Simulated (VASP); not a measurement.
BIO: density of states with PBE

BIO:

```
B I O
1.0
     3.40407   -0.00040   -0.00053
    -0.00040    3.39321   -0.00427
    -0.00127   -0.01016    8.09954
B I O
2 2 2
Cartesian
  2.5339 2.4593 3.0975
  0.9512 0.8540 5.0087
  0.8378 0.8957 1.3981
  2.6508 2.5059 6.7223
  2.5060 0.8451 4.1688
  0.7745 2.6250 3.9468
```

The cell was built by a generator and needn't be a form met in nature.

| Quantity | Value |
| --- | --- |
| Program | VASP 6.6.1 |
| Task | density of states |
| Functional | PBE |
| Potentials or basis | VASP PAW PBE potentials, release 64 (B, I, O) |
| Cutoff | 520 eV |
| k mesh | 5 × 5 × 3, shifted |
| Occupations | methfessel-paxton, width 0.045 eV |
| Spin | no spin polarisation |
| Dipole correction | no |
| k mesh for the DOS | 8 × 8 × 5 |
| Occupations for the DOS | tetrahedron |
| Further INCAR settings | ALGO = Normal; EDIFF = 1e-07 |

The valence electrons inside the program's atomic spheres are B 1.24, 1.25; I 4.24; O 4.89, 4.87.

Levels at points of the mesh, in eV from the Fermi level:
| k point | band 13 | band 14 | band 15 | band 16 | band 17 | band 18 | band 19 | band 20 |
| --- | --- | --- | --- | --- | --- | --- | --- | --- |
| (0.00, 0.00, 0.00) | -0.57 | -0.50 | -0.17 | -0.10 | 0.07 | 1.04 | 3.52 | 3.64 |
| (0.50, 0.00, 0.00) | -1.71 | -1.45 | 0.62 | 0.72 | 1.20 | 1.26 | 4.41 | 4.68 |
| (0.00, 0.50, 0.00) | -1.98 | -1.67 | 0.56 | 0.61 | 1.12 | 1.40 | 4.75 | 4.85 |
| (0.50, 0.50, 0.00) | -2.24 | -2.11 | -0.74 | -0.71 | -0.42 | -0.37 | 3.06 | 3.12 |

States per cell in windows of 1 eV (zero at the Fermi level; states under -8 eV left out):
```
from (eV)  total  O6_p  O5_p  I4_p  I3_p  B2_p  B1_p
     -8.0   2.04  0.28  0.30  0.04  0.04  0.02  0.02
     -7.0   1.37  0.19  0.22  0.06  0.05  0.05  0.04
     -6.0   3.10  0.46  0.47  0.18  0.18  0.13  0.12
     -5.0   2.83  0.33  0.33  0.30  0.31  0.09  0.09
     -4.0   2.97  0.44  0.42  0.31  0.31  0.10  0.10
     -3.0   3.09  0.47  0.45  0.37  0.37  0.08  0.08
     -2.0   4.02  0.58  0.58  0.57  0.58  0.08  0.08
     -1.0   4.09  0.41  0.41  0.82  0.80  0.07  0.07
      0.0   2.07  0.11  0.10  0.35  0.34  0.09  0.08
      1.0   1.91  0.13  0.12  0.22  0.22  0.08  0.08
      2.0   0.00  0.00  0.00  0.00  0.00  0.00  0.00
      3.0   1.27  0.04  0.03  0.04  0.03  0.25  0.22
      4.0   2.73  0.15  0.14  0.06  0.06  0.51  0.51
      5.0   0.00  0.00  0.00  0.00  0.00  0.00  0.00
```

Wall time 3.6 min on 1 thread of Intel(R) Xeon(R) Platinum 8488C (Sapphire Rapids) (shared host), peak memory 0.4 GiB.

Caveat: the k mesh is coarse (spacing up to 0.37 Å⁻¹), so the values aren't converged. The run has no spin-orbit coupling, so splittings on I are missing.
